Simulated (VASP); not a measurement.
A convergence study with VASP on TaC (rock salt): a few settings are varied, all else stays as given below, so the limit is that of these other settings. The cell's lengths are 1 % over those of the tabulated start and one atom is moved, so it is off equilibrium.

```
CELL_PARAMETERS angstrom
      0.00000     2.25230     2.25230
      2.25230     0.00000     2.25230
      2.25230     2.25230     0.00000
ATOMIC_POSITIONS crystal
  Ta 0.00000 0.00000 0.00000
  C  0.48655 0.51345 0.51345
```

Computed with LDA (Ceperley-Alder, Perdew-Zunger), VASP's LDA PAW potentials (set 64) (plane waves; VASP). The last row used: ADDGRID = .TRUE., 600 eV cut-off, 16×16×16 Γ-centred mesh, first-order Methfessel-Paxton smearing of 0.10 eV, potentials Ta_pv C.

| setting | E (eV/atom) | pressure (GPa) | plane waves |
|---|---|---|---|
| ADDGRID = unset, ENCUT = 300, PREC = Low | -12.1148 | -24.70 | 290 |
| ADDGRID = unset, ENCUT = 300, PREC = Normal | ___ | ___ | 290 |
| ADDGRID = .TRUE., ENCUT = 300, PREC = Normal | -12.1147 | -24.69 | 290 |
| ADDGRID = .TRUE., ENCUT = 300, PREC = Accurate | -12.1143 | -24.65 | 290 |
| ADDGRID = unset, ENCUT = 400, PREC = Low | -12.1048 | -18.26 | 431 |
| ADDGRID = unset, ENCUT = 400, PREC = Normal | -12.1047 | -18.24 | 431 |
| ADDGRID = .TRUE., ENCUT = 400, PREC = Normal | -12.1047 | ___ | 431 |
| ADDGRID = .TRUE., ENCUT = 400, PREC = Accurate | -12.1044 | -18.27 | 431 |
| ADDGRID = unset, ENCUT = 500, PREC = Low | -12.1010 | -17.33 | 604 |
| ADDGRID = unset, ENCUT = 500, PREC = Normal | -12.1009 | -17.32 | 604 |
| ADDGRID = .TRUE., ENCUT = 500, PREC = Normal | -12.1009 | -17.32 | 604 |
| ADDGRID = .TRUE., ENCUT = 500, PREC = Accurate | -12.1009 | -17.32 | 604 |
| ADDGRID = unset, ENCUT = 600, PREC = Low | -12.1017 | -17.44 | 778 |
| ADDGRID = unset, ENCUT = 600, PREC = Normal | -12.1016 | -17.43 | 778 |
| ADDGRID = .TRUE., ENCUT = 600, PREC = Normal | -12.1016 | -17.43 | 778 |
| ADDGRID = .TRUE., ENCUT = 600, PREC = Accurate | -12.1016 | -17.43 | 778 |

**Question.** Fill in the missing entries.

**Answer.** 
- ADDGRID = unset, ENCUT = 300, PREC = Normal, E (eV/atom): -12.1146
- ADDGRID = unset, ENCUT = 300, PREC = Normal, pressure (GPa): -24.68
- ADDGRID = .TRUE., ENCUT = 400, PREC = Normal, pressure (GPa): -18.25

Left out are rungs that failed or repeat a setting and relaxations that didn't move; long series are thinned to 24 rows.

The compound is TaC in the rock salt structure. The cell was not relaxed at this level, it is distorted from the ideal structure. The electron count is odd and the run is not spin-polarised, which forces a metal.
